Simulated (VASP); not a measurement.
These are PBEsol GGA, VASP's PBE PAW potentials (set 64) (plane waves; VASP) values and carry that method's errors.

VASP input:

File POSCAR:
```
HgTe
1.0
  4.6563877410   0.0000000000   0.0000000000
  0.0000000000   4.6102848921   0.0000000000
  0.0000000000   0.0000000000   6.4760092894
Hg Te
2 2
direct
  1.0000000000   1.0000000000   1.0000000000
  0.5000000000   0.5000000000   0.5000000000
  0.5000000000   0.0000000000   0.2500000000
  0.0000000000   0.5000000000   0.7500000000
```

**INCAR**
```
ALGO=Normal
EDIFF=1E-6
EDIFFG=-0.01
ENCUT=500
GGA=PS
IBRION=2
ISIF=3
ISMEAR=1
LASPH=.TRUE.
LATTICE_CONSTRAINTS=.FALSE. .FALSE. .TRUE.
LCHARG=.FALSE.
LMAXMIX=6
LREAL=.FALSE.
LWAVE=.FALSE.
NELM=100
NSW=30
PREC=Accurate
SIGMA=0.1
SYSTEM=HgTe
```

KPOINTS:
```
Automatic mesh
0
Gamma
7 7 5
0 0 0
```

POTCAR, in this order: Hg Te (PBE.64 set). Program: vasp_std.

Output

### OUTCAR
```
 ion  position               nearest neighbor table
   1  0.000  0.000  0.000-   4 2.82   4 2.82   3 2.84   3 2.84
   2  0.500  0.500  0.500-   3 2.82   3 2.82   4 2.84   4 2.84
   3  0.500  0.000  0.250-   2 2.82   2 2.82   1 2.84   1 2.84
   4  0.000  0.500  0.750-   1 2.82   1 2.82   2 2.84   2 2.84
  LATTYP: Found a simple orthorhombic cell.
 ALAT       =     4.6102848921
 B/A-ratio  =     1.0100000000
 C/A-ratio  =     1.4046874414
 Subroutine PRICEL returns following result:
  LATTYP: Found a body centered orthorhombic cell.
 ALAT       =     4.6102848921
 B/A-ratio  =     1.0100000000
 C/A-ratio  =     1.4046874414
 Subroutine GETGRP returns: Found  4 space group operations
The static configuration has the point symmetry C_2v.
The dynamic configuration has the point symmetry C_2v.
 Subroutine INISYM returns: Found  4 space group operations
 Subroutine IBZKPT returns following result:
 Found     48 irreducible k-points:

 Following reciprocal coordinates:
            Coordinates               Weight
  0.000000  0.000000  0.000000      1.000000
  0.142857  0.000000  0.000000      2.000000
  0.285714  0.000000  0.000000      2.000000
  0.428571  0.000000  0.000000      2.000000
  0.000000  0.142857  0.000000      2.000000
  0.142857  0.142857  0.000000      4.000000
  0.285714  0.142857  0.000000      4.000000
  0.428571  0.142857  0.000000      4.000000
  0.000000  0.285714  0.000000      2.000000
  0.142857  0.285714  0.000000      4.000000
  0.285714  0.285714  0.000000      4.000000
  0.428571  0.285714  0.000000      4.000000
  0.000000  0.428571  0.000000      2.000000
  0.142857  0.428571  0.000000      4.000000
  0.285714  0.428571  0.000000      4.000000
  0.428571  0.428571  0.000000      4.000000
  0.000000  0.000000  0.200000      2.000000
  0.142857  0.000000  0.200000      4.000000
  0.285714  0.000000  0.200000      4.000000
  0.428571  0.000000  0.200000      4.000000
  0.000000  0.142857  0.200000      4.000000
  0.142857  0.142857  0.200000      8.000000
  0.285714  0.142857  0.200000      8.000000
  0.428571  0.142857  0.200000      8.000000
  0.000000  0.285714  0.200000      4.000000
  0.142857  0.285714  0.200000      8.000000
  0.285714  0.285714  0.200000      8.000000
  0.428571  0.285714  0.200000      8.000000
  0.000000  0.428571  0.200000      4.000000
  0.142857  0.428571  0.200000      8.000000
  0.285714  0.428571  0.200000      8.000000
  0.428571  0.428571  0.200000      8.000000
  0.000000  0.000000  0.400000      2.000000
  0.142857  0.000000  0.400000      4.000000
  0.285714  0.000000  0.400000      4.000000
  0.428571  0.000000  0.400000      4.000000
  0.000000  0.142857  0.400000      4.000000
  0.142857  0.142857  0.400000      8.000000
  0.285714  0.142857  0.400000      8.000000
  0.428571  0.142857  0.400000      8.000000
...
   k-points           NKPTS =     48   k-points in BZ     NKDIM =     48   number of bands    NBANDS=     22
   number of dos      NEDOS =    301   number of ions     NIONS =      4
   total plane-waves  NPLWV =  62208
   dimension x,y,z NGX =    36 NGY =   36 NGZ =   48
   dimension x,y,z NGXF=    72 NGYF=   72 NGZF=   96
   ions per type =               2   2
   PREC   = accura    normal or accurate (medium, high low for compatibility)
   ISTART =      0    job   : 0-new  1-cont  2-samecut
   ICHARG =      2    charge: 1-file 2-atom 10-const
   ISPIN  =      1    spin polarized calculation?
   LNONCOLLINEAR =      F non collinear calculations
   LSORBIT =      F    spin-orbit coupling
...
```

**OSZICAR**
```
       N       E                     dE             d eps       ncg     rms          rms(c)
DAV:   1     0.233396892457E+03    0.23340E+03   -0.15558E+04  2112   0.137E+03
DAV:   2     0.352148919978E+01   -0.22988E+03   -0.22407E+03  2316   0.311E+02
DAV:   3    -0.903622242375E+01   -0.12558E+02   -0.12491E+02  2478   0.726E+01
DAV:   4    -0.920908147975E+01   -0.17286E+00   -0.17278E+00  2674   0.787E+00
DAV:   5    -0.921069670616E+01   -0.16152E-02   -0.16151E-02  2558   0.802E-01    0.105E+01
DAV:   6    -0.876621542923E+01    0.44448E+00   -0.12365E+00  2256   0.130E+01    0.816E+00
DAV:   7    -0.875567736411E+01    0.10538E-01   -0.39483E-01  2250   0.374E+00    0.292E+00
DAV:   8    -0.874942644187E+01    0.62509E-02   -0.48603E-02  2256   0.235E+00    0.873E-01
DAV:   9    -0.874934854350E+01    0.77898E-04   -0.44122E-03  2430   0.713E-01    0.278E-01
DAV:  10    -0.874925242600E+01    0.96117E-04   -0.50933E-04  2394   0.225E-01    0.530E-02
DAV:  11    -0.874926474769E+01   -0.12322E-04   -0.23904E-04  2288   0.133E-01    0.526E-02
DAV:  12    -0.874925972498E+01    0.50227E-05   -0.20768E-05  2340   0.443E-02    0.402E-02
DAV:  13    -0.874925725898E+01    0.24660E-05   -0.19105E-05  2328   0.321E-02    0.225E-02
DAV:  14    -0.874925767374E+01   -0.41476E-06   -0.22497E-06  1804   0.105E-02
   1 F= -.87492577E+01 E0= -.87492264E+01  d E =-.874926E+01
       N       E                     dE             d eps       ncg     rms          rms(c)
DAV:   1    -0.875026183887E+01   -0.10046E-02   -0.11018E-01  2136   0.217E+00    0.195E-01
DAV:   2    -0.874978624828E+01    0.47559E-03   -0.20081E-03  2472   0.458E-01    0.641E-02
DAV:   3    -0.874971498873E+01    0.71260E-04   -0.18843E-04  2244   0.108E-01    0.577E-02
DAV:   4    -0.874969960025E+01    0.15388E-04   -0.30433E-05  2346   0.413E-02    0.894E-03
DAV:   5    -0.874969846869E+01    0.11316E-05   -0.82735E-06  2286   0.296E-02    0.881E-03
DAV:   6    -0.874969858119E+01   -0.11250E-06   -0.54943E-07  1134   0.633E-03
   2 F= -.87496986E+01 E0= -.87496700E+01  d E =-.440907E-03
       N       E                     dE             d eps       ncg     rms          rms(c)
DAV:   1    -0.875178254890E+01   -0.20841E-02   -0.34364E-01  2136   0.383E+00    0.341E-01
DAV:   2    -0.875028649224E+01    0.14961E-02   -0.62966E-03  2472   0.810E-01    0.116E-01
DAV:   3    -0.875006264375E+01    0.22385E-03   -0.59294E-04  2232   0.191E-01    0.103E-01
DAV:   4    -0.875001133877E+01    0.51305E-04   -0.95343E-05  2352   0.735E-02    0.162E-02
DAV:   5    -0.875000678966E+01    0.45491E-05   -0.26683E-05  2328   0.531E-02    0.158E-02
DAV:   6    -0.875000706194E+01   -0.27228E-06   -0.17712E-06  1302   0.113E-02
   3 F= -.87500071E+01 E0= -.87499832E+01  d E =-.749388E-03
       N       E                     dE             d eps       ncg     rms          rms(c)
DAV:   1    -0.875015923249E+01   -0.15244E-03   -0.10035E-02  2166   0.740E-01    0.907E-02
DAV:   2    -0.875004533507E+01    0.11390E-03   -0.36902E-04  2430   0.216E-01    0.299E-02
DAV:   3    -0.875002966176E+01    0.15673E-04   -0.39992E-05  2232   0.494E-02    0.277E-02
DAV:   4    -0.875002482089E+01    0.48409E-05   -0.64650E-06  2248   0.200E-02    0.415E-03
DAV:   5    -0.875002406031E+01    0.76057E-06   -0.20814E-06  1244   0.154E-02
   4 F= -.87500241E+01 E0= -.87499985E+01  d E =-.169984E-04
```

File OUTCAR:
```
------------------------ aborting loop because EDIFF is reached ----------------------------------------
  FORCE on cell =-STRESS in cart. coord.  units (eV):
  Direction    XX          YY          ZZ          XY          YZ          ZX
  --------------------------------------------------------------------------------------
  Total       -0.3268287      0.0418785      0.0191999      0.0000000      0.0000000      0.0000000
  in kB       -3.7774999      0.4840335      0.2219138      0.0000000      0.0000000      0.0000000
  external PRESSURE =      -1.0238509 kB  Pullay stress =       0.0000000 kB
  volume of cell :      138.62
      direct lattice vectors                 reciprocal lattice vectors
     4.656387741  0.000000000  0.000000000     0.214758748  0.000000000  0.000000000
     0.000000000  4.610284892  0.000000000     0.000000000  0.216906335  0.000000000
     0.000000000  0.000000000  6.457276699     0.000000000  0.000000000  0.154864047
 POSITION                                       TOTAL-FORCE (eV/Angst)
 -----------------------------------------------------------------------------------
      0.00000      0.00000      0.00667        -0.000000      0.000000      0.002086
      2.32819      2.30514      3.23531         0.000000     -0.000000      0.002086
      2.32819      0.00000      1.60765        -0.000000      0.000000     -0.002086
      0.00000      2.30514      4.83629        -0.000000      0.000000     -0.002086
 -----------------------------------------------------------------------------------
    total drift:                                0.000000     -0.000000     -0.000502
  FREE ENERGIE OF THE ION-ELECTRON SYSTEM (eV)
  ---------------------------------------------------
  free  energy   TOTEN  =        -8.7500240603 eV

  energy  without entropy=       -8.7499473037  energy(sigma->0) =       -8.74999847

 reached required accuracy - stopping structural energy minimisation
```
(Selected blocks of OUTCAR.)

**CONTCAR**
```
HgTe
   1.00000000000000
     4.6563877409999996    0.0000000000000000    0.0000000000000000
     0.0000000000000000    4.6102848921000001    0.0000000000000000
     0.0000000000000000    0.0000000000000000    6.4572766990958588
  Hg              Te
     2     2
Direct
     0.0000000000000000    0.0000000000000000    0.0010331413830671
     0.5000000000000000    0.5000000000000000    0.5010331413830671
     0.5000000000000000    0.0000000000000000    0.2489668586169329
     0.0000000000000000    0.5000000000000000    0.7489668586169329
```

The compound is HgTe in the zinc blende structure. This is a bulk cell without surfaces that stands for a strained film: its in-plane axes are held at strains of +1 % and +0 %, and the third is relaxed. Symmetry was kept, so distortions that lower it aren't found.
